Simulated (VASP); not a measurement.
Output of a VASP run:

File OSZICAR:
```
       N       E                     dE             d eps       ncg     rms          rms(c)
DAV:   1     0.348957505111E+03    0.34896E+03   -0.18813E+04  4912   0.161E+03
DAV:   2    -0.113350145556E+02   -0.36029E+03   -0.35023E+03  4744   0.446E+02
DAV:   3    -0.289200384471E+02   -0.17585E+02   -0.17274E+02  5600   0.112E+02
DAV:   4    -0.292564735037E+02   -0.33644E+00   -0.33555E+00  5056   0.160E+01
DAV:   5    -0.292652263920E+02   -0.87529E-02   -0.87518E-02  5728   0.267E+00    0.234E+01
DAV:   6    -0.296570363202E+02   -0.39181E+00   -0.19672E+01  5000   0.484E+01    0.113E+01
DAV:   7    -0.284313063788E+02    0.12257E+01   -0.10481E+01  5000   0.346E+01    0.845E+00
DAV:   8    -0.281922953993E+02    0.23901E+00   -0.97166E-01  4896   0.987E+00    0.211E+00
DAV:   9    -0.281922949150E+02    0.48431E-06   -0.43091E-02  5304   0.182E+00    0.743E-01
DAV:  10    -0.281914339198E+02    0.86100E-03   -0.25048E-03  5552   0.489E-01    0.297E-01
DAV:  11    -0.281907963772E+02    0.63754E-03   -0.58974E-04  5016   0.238E-01    0.791E-02
DAV:  12    -0.281907940879E+02    0.22893E-05   -0.59107E-05  5128   0.771E-02    0.254E-02
DAV:  13    -0.281907962200E+02   -0.21321E-05   -0.46818E-06  5096   0.241E-02    0.869E-03
DAV:  14    -0.281907964454E+02   -0.22538E-06   -0.46810E-07  2520   0.616E-03
   1 F= -.12692007E+02 E0= -.12691878E+02  d E =-.126920E+02  mag=     0.0000
```

**OUTCAR**
```
------------------------ aborting loop because EDIFF is reached ----------------------------------------
  FORCE on cell =-STRESS in cart. coord.  units (eV):
  Direction    XX          YY          ZZ          XY          YZ          ZX
  --------------------------------------------------------------------------------------
  Total       15.5457439     15.5457474     15.5462271     -0.0000000      0.0000000      0.0000000
  in kB      451.3632852    451.3633874    451.3773171     -0.0000000      0.0000000      0.0000000
  external PRESSURE =       1.3679966 kB  Pullay stress =     450.0000000 kB
  volume of cell :       55.18
      direct lattice vectors                 reciprocal lattice vectors
     1.880848408 -3.257725372  0.000000000     0.265837480 -0.153481323  0.000000000
     1.880848408  3.257725372  0.000000000     0.265837480  0.153481323  0.000000000
     0.000000000  0.000000000  4.502954935     0.000000000  0.000000000  0.222076395
 POSITION                                       TOTAL-FORCE (eV/Angst)
 -----------------------------------------------------------------------------------
      0.00000      0.00000      2.25148        -0.000000      0.000000      0.000000
      0.00000      0.00000      0.00000        -0.000000      0.000000      0.000000
      1.88085      1.08591      1.12574        -0.000000     -0.000000      0.000000
      1.88085     -1.08591      3.37722         0.000000      0.000000     -0.000000
 -----------------------------------------------------------------------------------
    total drift:                                0.000000      0.000000      0.000000
  FREE ENERGIE OF THE ION-ELECTRON SYSTEM (eV)
  ---------------------------------------------------
  free  energy   TOTEN  =       -28.1907964454 eV

  energy  without entropy=      -28.1904109645  energy(sigma->0) =      -28.19066795
  enthalpy is  TOTEN    =       -12.6920065231 eV   P V=       15.4987899222

 total charge

# of ion       s       p       d       tot
------------------------------------------
    1        0.410   6.458   5.548  12.415
    2        0.410   6.458   5.548  12.415
    3        1.124   1.473   0.147   2.745
    4        1.124   1.473   0.147   2.745
--------------------------------------------------
tot          3.068  15.862  11.391  30.320

 magnetization (x)

# of ion       s       p       d       tot
------------------------------------------
    1       -0.000  -0.000  -0.000  -0.000
    2       -0.000  -0.000  -0.000  -0.000
    3        0.000   0.000  -0.000   0.000
    4        0.000   0.000  -0.000   0.000
--------------------------------------------------
tot          0.000   0.000  -0.000  -0.000

 reached required accuracy - stopping structural energy minimisation
```
(Selected blocks of OUTCAR.)

**POSCAR**
```
MnSb
1
    1.8808484075    -3.2577253722     0.0000000000
    1.8808484075     3.2577253722     0.0000000000
    0.0000000000    -0.0000000000     4.5029549351
Mn Sb
2 2
Direct
  0.0000000000   0.0000000000   0.5000000000
  0.0000000000   0.0000000000   0.0000000000
  0.3333330000   0.6666670000   0.2500000000
  0.6666670000   0.3333330000   0.7500000000
```

Reconstruct the remaining input files.

This is not unique; one that fits is the input of the run itself, LDA (Ceperley-Alder, Perdew-Zunger), plane waves, VASP's LDA PAW potentials (set 64).

INCAR:
```
ALGO=Normal
EDIFF=1E-6
EDIFFG=-0.02
ENCUT=500
IBRION=2
ISIF=3
ISMEAR=1
ISPIN=2
LASPH=.TRUE.
LCHARG=.FALSE.
LMAXMIX=4
LORBIT=10
LREAL=.FALSE.
LWAVE=.FALSE.
MAGMOM=2*2.1 2*-0.1
NELM=100
NSW=40
PREC=Accurate
PSTRESS=450
SIGMA=0.1
SYSTEM=MnSb
```

### KPOINTS
```
Automatic mesh
0
Gamma
9 9 7
0 0 0
```

POTCAR, in this order: Mn_pv Sb (LDA.64 set). Program: vasp_std.

The compound is MnSb in the NiAs type structure. It was relaxed first under an external pressure of 45 GPa.
